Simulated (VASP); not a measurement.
A convergence study with VASP on W (bcc): one setting is varied, all else stays as given below, so the limit is that of these other settings. Each run relaxes cell and ions from the cell shown. The basis is that of the starting cell, so low cut-offs carry a Pulay error.

```xyz
1
Lattice="-1.5800 1.5800 1.5800 1.5800 -1.5800 1.5800 1.5800 1.5800 -1.5800" Properties=species:S:1:pos:R:3 pbc="T T T"
W      0.0000     0.0000     0.0000
```

All values below come from LDA (Ceperley-Alder, Perdew-Zunger), VASP's LDA PAW potentials (set 64) (plane waves; VASP). The tightest run used: 700 eV cut-off, 14×14×14 Γ-centred mesh, first-order Methfessel-Paxton smearing of 0.10 eV, potentials W_sv.

```tsv
setting	relaxed volume (Å³/atom)	E (eV/atom)	plane waves
ENCUT = 200	15.227	-14.1161	116
ENCUT = 250	15.453	-14.0996	150
ENCUT = 300	15.458	-14.0966	196
```

Question: These are the cheaper rows. Estimate the results at ENCUT = 700, and how far the last row shown lies from them.

Answer: 
```json
[
 {"quantity": "relaxed volume (Å³/atom)", "tightest run": "15.500", "last row shown is off by": "-0.043"},
 {"quantity": "E (eV/atom)", "tightest run": "-14.0943", "last row shown is off by": "-0.0023"}
]
```

The compound is W in the bcc structure.
